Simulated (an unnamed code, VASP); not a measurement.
# BNCl2 (Cl-BN-Cl chair 3 layers, AA): VASP beside the unnamed code, part 2 of 2

Wanted: the spread between two codes on one cell, functional and k mesh.  The structure shown is the end of the unnamed-code relaxation below.

VASP 6.6.1 and the unnamed code.

So far: The starting structure; the unnamed code: relaxation, PBEsol with D3(BJ).

## Step 3: VASP: single point, PBEsol with D3(BJ)

Level of this step: PBEsol with D3(BJ); plane waves and PAW (Cl, N, B) (VASP).

The same cell, functional, mesh and smearing now go to VASP, with its own data sets and cutoff.

Lines of VASP's logs that name or quote its potential files are left out.

INCAR reads:

```
SYSTEM = BNCl2
PREC = Accurate
ENCUT = 520
EDIFF = 1E-06
NELM = 120
ISMEAR = -1
SIGMA = 0.05
LREAL = .FALSE.
ALGO = Normal
GGA = PS
IVDW = 12
NBANDS = 45
LORBIT = 11
LWAVE = .FALSE.
LCHARG = .FALSE.
ISIF = 2
LDIPOL = .TRUE.
IDIPOL = 3
DIPOL = 0.5 0.5 0.5
LVHAR = .TRUE.
LASPH = .TRUE.
GGA_COMPAT = .FALSE.
NELMDL = -8
KPAR = 2
```

POSCAR reads:

```
BNCl2
1.0
    2.9162138637      0.0000000000      0.0000000000
   -1.4581069318      2.5255152888      0.0000000000
    0.0000000000      0.0000000000     68.0199999986
Cl N B
6 3 3
Direct
    0.6666666667      0.3333333333      0.3704531989
    0.3333333334      0.6666666666      0.4297907196
    0.6666666667      0.3333333333      0.4698018716
    0.3333333334      0.6666666666      0.5290608748
    0.6666666667      0.3333333333      0.5691054690
    0.3333333334      0.6666666666      0.6283408321
    0.6666666667      0.3333333333      0.3966595785
    0.6666666667      0.3333333333      0.4959234683
    0.6666666667      0.3333333333      0.5952013796
    0.3333333334      0.6666666666      0.4040006480
    0.3333333334      0.6666666666      0.5032836725
    0.3333333334      0.6666666666      0.6026446793
```

KPOINTS reads:

```
Automatic mesh
0
Gamma
12 12 1
0 0 0
```

PAW data sets: Cl, N and B (PBE family, release 64).

Command:

```bash
$ mpirun -np 2 vasp_std
```

Numbers of over 12 decimals in the logs are rounded to 6 here.

What it wrote:

```text
[banner, memory and clock lines left out]
running    2 mpi-ranks, on    1 nodes
 distrk:  each k-point on    1 cores,    2 groups
 distr:  one band on    1 cores,    1 groups

 POSCAR found type information on POSCAR ClN B
 POSCAR found :  3 types and      12 ions
|                                                                             |
|               ----> ADVICE to this user running VASP <----                  |
|                                                                             |
|     You enforced a specific xc type in the INCAR file but a different       |
|     [... a line on the potential file left out ...]
|     I HOPE YOU KNOW WHAT YOU ARE DOING!                                     |
|                                                                             |

 LDA part: xc-table for (Slater+PW92), standard interpolation
|                                                                             |
|           W    W    AA    RRRRR   N    N  II  N    N   GGGG   !!!           |
|           W    W   A  A   R    R  NN   N  II  NN   N  G    G  !!!           |
|           W    W  A    A  R    R  N N  N  II  N N  N  G       !!!           |
|           W WW W  AAAAAA  RRRRR   N  N N  II  N  N N  G  GGG   !            |
|           WW  WW  A    A  R   R   N   NN  II  N   NN  G    G                |
|           W    W  A    A  R    R  N    N  II  N    N   GGGG   !!!           |
|                                                                             |
|     One of the lattice vectors is very long (>50 A), but AMIN is rather     |
|     large. This can spoil convergence since charge sloshing might occur     |
|     along the long lattice vector. If problems with convergence are         |
|     observed, try to decrease AMIN to a smaller value (e.g. 0.01).          |
|     Note: This warning only applies if the self-consistency cycle is        |
|     used.                                                                   |
|                                                                             |

 POSCAR, INCAR and KPOINTS ok, starting setup
 FFT: planning ... GRIDC
 FFT: planning ... GRID_SOFT
 FFT: planning ... GRID
 WAVECAR not read
 entering main loop
       N       E                     dE             d eps       ncg     rms          rms(c)
DAV:   1     0.641964070250E+03    0.64196E+03   -0.25265E+04  1766   0.115E+03
DAV:   2     0.439727489033E+02   -0.59799E+03   -0.56603E+03  2585   0.250E+02
DAV:   3    -0.577840556927E+02   -0.10176E+03   -0.10045E+03  2106   0.114E+02
DAV:   4    -0.611486574142E+02   -0.33646E+01   -0.33301E+01  2180   0.246E+01
DAV:   5    -0.612685538704E+02   -0.11990E+00   -0.11965E+00  2340   0.434E+00
DAV:   6    -0.612724835555E+02   -0.39297E-02   -0.39265E-02  2274   0.849E-01
DAV:   7    -0.612726600821E+02   -0.17653E-03   -0.17647E-03  2420   0.160E-01
DAV:   8    -0.612726662729E+02   -0.61908E-05   -0.61891E-05  2164   0.299E-02    0.283E+01
DAV:   9    -0.595794848769E+02    0.16932E+01   -0.19917E+00  2412   0.141E+01    0.160E+01
DAV:  10    -0.863842103726E+02   -0.26805E+02   -0.44119E+01  2840   0.324E+01    0.315E+01
DAV:  11    -0.578753352591E+02    0.28509E+02   -0.22537E+02  2738   0.288E+01    0.462E+00
DAV:  12    -0.598485843578E+02   -0.19732E+01   -0.17655E+01  2180   0.950E+00    0.502E+00
DAV:  13    -0.594726089354E+02    0.37598E+00   -0.44693E+00  2236   0.569E+00    0.271E+00
DAV:  14    -0.597959427063E+02   -0.32333E+00   -0.28560E+00  2356   0.402E+00    0.403E+00
[...]
DAV:  56    -0.593180885843E+02    0.27194E-04   -0.11036E-05  2114   0.153E-02    0.186E-01
DAV:  57    -0.593180639642E+02    0.24620E-04   -0.76568E-07  1503   0.966E-03    0.183E-01
DAV:  58    -0.593178664501E+02    0.19751E-03   -0.77348E-05  2138   0.810E-02    0.982E-02
DAV:  59    -0.593177902766E+02    0.76173E-04   -0.12375E-04  2110   0.980E-02    0.123E-02
DAV:  60    -0.593177964585E+02   -0.61819E-05   -0.47174E-05  2007   0.287E-02    0.243E-02
DAV:  61    -0.593177987528E+02   -0.22943E-05   -0.35647E-06  1869   0.978E-03    0.360E-02
DAV:  62    -0.593177966031E+02    0.21497E-05   -0.29306E-06  1909   0.784E-03    0.185E-02
DAV:  63    -0.593177969933E+02   -0.39020E-06   -0.37195E-07  1315   0.282E-03
   1 F= -.60992833E+02 E0= -.60990107E+02  d E =-.545150E-02
```

OUTCAR, selected parts (step 3):

```text
ion  position               nearest neighbor table
   1  0.667  0.333  0.370-   7 1.78
   2  0.333  0.667  0.430-  10 1.75
   3  0.667  0.333  0.470-   8 1.78
   4  0.333  0.667  0.529-  11 1.75
   5  0.667  0.333  0.569-   9 1.78
   6  0.333  0.667  0.628-  12 1.75
   7  0.667  0.333  0.397-  10 1.76  10 1.76  10 1.76   1 1.78
   8  0.667  0.333  0.496-  11 1.76  11 1.76  11 1.76   3 1.78
   9  0.667  0.333  0.595-  12 1.76  12 1.76  12 1.76   5 1.78
  10  0.333  0.667  0.404-   2 1.75   7 1.76   7 1.76   7 1.76
  11  0.333  0.667  0.503-   4 1.75   8 1.76   8 1.76   8 1.76
  12  0.333  0.667  0.603-   6 1.75   9 1.76   9 1.76   9 1.76

  LATTYP: Found a hexagonal cell.
 ALAT       =     2.9162138637
 C/A-ratio  =    23.3247639500

 Subroutine GETGRP returns: Found  6 space group operations
 (whereof  6 operations were pure point group operations)

The static configuration has the point symmetry C_3v.

 Found     19 irreducible k-points:

   k-points           NKPTS =     19   k-points in BZ     NKDIM =     19   number of bands    NBANDS=     45

   dimension x,y,z NGX =    24 NGY =   24 NGZ =  512
   dimension x,y,z NGXF=    48 NGYF=   48 NGZF= 1024

   ENCUT  =  520.0 eV  38.22 Ry    6.18 a.u.   5.42  5.42126.47*2*pi/ulx,y,z

   NELECT =      66.0000    total number of electrons

 k-points in reciprocal lattice and weights: Automatic mesh
   0.00000000  0.00000000  0.00000000       0.007
   0.08333333 -0.00000000  0.00000000       0.042
   0.16666667 -0.00000000  0.00000000       0.042
   0.25000000  0.00000000  0.00000000       0.042
   0.33333333  0.00000000  0.00000000       0.042
   0.41666667 -0.00000000  0.00000000       0.042
   0.50000000  0.00000000  0.00000000       0.021
   0.08333333  0.08333333  0.00000000       0.042
   0.16666667  0.08333333  0.00000000       0.083
[...]
0.33333333  0.25000000  0.00000000       0.083
   0.33333333  0.33333333  0.00000000       0.014

 dipolmoment           0.000000      0.000000      0.066723 electrons x Angstroem

 average (electrostatic) potential at core
       1 -98.3410       2 -97.6162       3 -97.9765       4 -97.1873       5 -97.6296
       6 -96.6953       7 -73.0406       8 -72.6069       9 -72.1782      10 -36.7839
      11 -36.3577      12 -35.8991

 E-fermi :  -0.8502

 k-point     1 :       0.0000    0.0000    0.0000
  band No.  band energies     occupation
    ...
     30      -1.2811      1.99964
     31      -1.2811      1.99964
     32      -0.9155      1.57360
     33      -0.8560      1.05800
     34      -0.8560      1.05800
     35      -0.0507      0.00000
     36       0.4825      0.00000
     37       0.5702      0.00000
     38       0.9375      0.00000
     39       1.3779      0.00000
    ...

 k-point     2 :       0.0833   -0.0000    0.0000
  band No.  band energies     occupation
    ...
     29      -1.7430      2.00000
     30      -1.6996      2.00000
     31      -1.3628      1.99993
     32      -1.3198      1.99983
     33      -0.9342      1.68574
     34      -0.7744      0.36038
     35       0.0780      0.00000
     36       0.6936      0.00000
     37       0.9028      0.00000
     38       1.3315      0.00000
    ...

 k-point     3 :       0.1667   -0.0000    0.0000
  band No.  band energies     occupation
    ...
     29      -2.4035      2.00000
     30      -2.0100      2.00000
     31      -1.9552      2.00000
     32      -1.5820      2.00000
     33      -1.1466      1.99469
     34      -0.5308      0.00336
     35       0.2572      0.00000
     36       0.7975      0.00000
     37       1.5726      0.00000
     38       1.9949      0.00000
    ...

 Edisp (eV)   -1.67504

  Total      -0.11572    -0.11572    -0.84267    -0.00000     0.00000    -0.00000
  in kB      -0.37009    -0.37009    -2.69503    -0.00000     0.00000    -0.00000
  external pressure =       -1.15 kB  Pullay stress =        0.00 kB

  energy-cutoff  :      520.00
  volume of cell :      500.96
      direct lattice vectors                 reciprocal lattice vectors
     2.916213864  0.000000000  0.000000000     0.342910379  0.197979399  0.000000000
    -1.458106932  2.525515289  0.000000000     0.000000000  0.395958799  0.000000000
     0.000000000  0.000000000 68.019999999     0.000000000  0.000000000  0.014701558

 POSITION                                       TOTAL-FORCE (eV/Angst)
 -----------------------------------------------------------------------------------
      1.45811      0.84184     25.19823        -0.000000      0.000000      0.094816
      0.00000      1.68368     29.23436         0.000000      0.000000     -0.051505
      1.45811      0.84184     31.95592        -0.000000     -0.000000      0.102211
      0.00000      1.68368     35.98672         0.000000      0.000000     -0.052316
      1.45811      0.84184     38.71055         0.000000      0.000000      0.101690
      0.00000      1.68368     42.73974         0.000000     -0.000000     -0.045511
      1.45811      0.84184     26.98078        -0.000000      0.000000     -0.099204
      1.45811      0.84184     33.73271        -0.000000      0.000000     -0.104056
      1.45811      0.84184     40.48560        -0.000000     -0.000000     -0.102788
      0.00000      1.68368     27.48012        -0.000000      0.000000      0.051336
      0.00000      1.68368     34.23336        -0.000000      0.000000      0.053921
      0.00000      1.68368     40.99189        -0.000000      0.000000      0.051407
 -----------------------------------------------------------------------------------
    total drift:                               -0.000002      0.000001      0.000475

  FREE ENERGIE OF THE ION-ELECTRON SYSTEM (eV)
  ---------------------------------------------------
  free  energy   TOTEN  =       -60.9928331915 eV

  energy  without entropy=      -60.9873816869  energy(sigma->0) =      -60.99010744

 vacuum level on the upper side and lower side of the slab         3.938         2.292

 total charge
# of ion       s       p       d       tot
------------------------------------------
    1        1.612   3.446   0.000   5.058
    2        1.602   3.581   0.000   5.183
    3        1.615   3.437   0.000   5.053
    4        1.602   3.583   0.000   5.185
    5        1.615   3.435   0.000   5.050
    6        1.601   3.583   0.000   5.185
    7        1.225   2.395   0.000   3.621
    8        1.224   2.400   0.000   3.624
    9        1.225   2.398   0.000   3.623
   10        0.607   1.062   0.000   1.669
   11        0.607   1.063   0.000   1.670
   12        0.607   1.065   0.000   1.672
--------------------------------------------------
tot         15.143  31.450   0.000  46.593

[... 3 further parts left out ...]
```

The PAW data sets were made with PBE, which is usual practice but a small mismatch for other functionals.

## Step 4: Comparison

Known differences besides the PAW data sets themselves: the unnamed code cuts the interaction across the vacuum, VASP repeats the sheet with a dipole correction; the cutoff is 420 eV in the unnamed code and 520 eV in VASP; the unnamed code makes its cores anew for this functional, VASP keeps those of its PBE data sets. Total energies have different zeros and are not compared.

Forces on 10 of the 12 atoms, picked by the larger force of the two programs (eV/Å; atoms numbered as in POSCAR):

| atom | unnamed code x, y, z | VASP x, y, z |
| --- | --- | --- |
| Cl1 | 0.000, 0.000, 0.001 | 0.000, 0.000, 0.095 |
| Cl2 | 0.000, 0.000, 0.001 | 0.000, 0.000, -0.052 |
| Cl3 | 0.000, 0.000, 0.000 | 0.000, 0.000, 0.102 |
| Cl4 | 0.000, 0.000, 0.001 | 0.000, 0.000, -0.052 |
| Cl5 | 0.000, 0.000, -0.001 | 0.000, 0.000, 0.102 |
| N7 | 0.000, 0.000, 0.001 | 0.000, 0.000, -0.099 |
| N8 | 0.000, 0.000, 0.000 | 0.000, 0.000, -0.104 |
| N9 | 0.000, 0.000, 0.000 | 0.000, 0.000, -0.103 |
| B11 | 0.000, 0.000, -0.001 | 0.000, 0.000, 0.054 |
| B12 | 0.000, 0.000, 0.001 | 0.000, 0.000, 0.051 |

The forces differ by 46 meV/Å r.m.s., which is 100.4 % of the r.m.s. force of 0.05 eV/Å (both taken over all components).

## Step 5: Results

```yaml
r_m_s_force_difference_single_point_pbesol_with_d3_bj: 46 meV/Å
```

**Reading.** The r.m.s. force difference is 46 meV/Å (single point, PBEsol with D3(BJ)), beyond the 12 meV/Å picked in this series as the mark of a large difference. No further run was made for the single point, PBEsol with D3(BJ) pair, so its cause stays open. How closely two codes agree says nothing of how well the functional describes the real material.

[Lines on the potential files, build, host, timing and source positions are cut from VASP's logs without a mark.]

[Logs are printed without paths, hosts, clocks, repeated set-up lines and the standing remarks that a program may print on its own settings, such as how far it seeks lower states.]

[Hosts, paths, dates, database ids (printed as entryN), source tags and the programs' standing remarks are cut or masked in the printed files.]
